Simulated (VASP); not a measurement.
From an unnamed-code input to VASP: TlF (strained zincblende)

Unnamed-code input

```yaml
crystal:
  lattice:
    - [0.0, 3.0580866123, 2.9205953758]
    - [3.0580866123, 0.0, 2.9205953758]
    - [3.0580866123, 3.0580866123, 0.0]
  atoms:
    - { symbol: Tl, position: [0.0, 0.0, 0.0] }
    - { symbol: F, position: [0.25, 0.25, 0.25] }
kpoints:
  mp_grid: { grid: [8, 8, 8] }
  band_path:
    path:
      - [0.0, 0.0, 0.0]
      - [-0.5, -0.5, 0.0]
      - [-0.375, -0.375, 0.25]
      - [-0.375, 0.0, 0.375]
      - [0.0, 0.0, 0.5]
      - [-0.5, -0.25, 0.25]
      - [0.0, 0.5, 0.5]
    npoints: 1
hamiltonian:
  xc: r2scan
scf:
  occupations: { method: fixed }
  n_extra_bands: 4
output:
  forces: true
  stress: true
  eigenvalues: true
  write_density: true
  write_potential: true
  elf: true
  volumetric_format: npy
```

**Question.** Write VASP inputs for this cell and level of theory.

**Answer.** 

INCAR

```
NSW = 0
SIGMA = 0.01
LCHARG = .FALSE.
METAGGA = R2SCAN
LWAVE = .FALSE.
LREAL = .FALSE.
IBRION = -1
PREC = Accurate
LASPH = .TRUE.
NELM = 120
ISMEAR = 0
NBANDS = 17
ENCUT = 520
EDIFF = 1E-7
ISIF = 2
ALGO = Normal
```

KPOINTS

```
KPOINTS created by Atomic Simulation Environment
0
Gamma
8 8 8
0 0 0
```

KPOINTS_OPT

```
special points
7
Reciprocal
0.0000000000 0.0000000000 0.0000000000 1
-0.5000000000 -0.5000000000 0.0000000000 1
-0.3750000000 -0.3750000000 0.2500000000 1
-0.3750000000 0.0000000000 0.3750000000 1
0.0000000000 0.0000000000 0.5000000000 1
-0.5000000000 -0.2500000000 0.2500000000 1
0.0000000000 0.5000000000 0.5000000000 1
```

POSCAR

```
Tl F
 1.0000000000000000
     0.0000000000000000    3.0580866122999999    2.9205953758000001
     3.0580866122999999    0.0000000000000000    2.9205953758000001
     3.0580866122999999    3.0580866122999999    0.0000000000000000
 Tl  F
   1   1
Cartesian
  0.0000000000000000  0.0000000000000000  0.0000000000000000
  1.5290433061499997  1.5290433061499997  1.4602976878999998
```

VASP ran with the recommended PBE PAW datasets (20 valence electrons in the cell). Other inputs would serve too.

```
                           unnamed      VASP
gap between bands v and c  3.28 eV   3.28 eV
         least direct gap  3.28 eV   3.28 eV
                 pressure  0.0 GPa  -0.1 GPa
```

Datasets and cutoffs are each program's own. VASP's cell holds 20 valence electrons and the unnamed code's 20. The unnamed code's stress includes a Pulay correction; VASP's doesn't.

The r2SCAN single point behind this (2 atoms in its input) took 2 min of wall time on one MPI rank of Intel Xeon Platinum 8488C. The command was `mpirun -np 1 vasp_std`. The host was shared with other jobs.
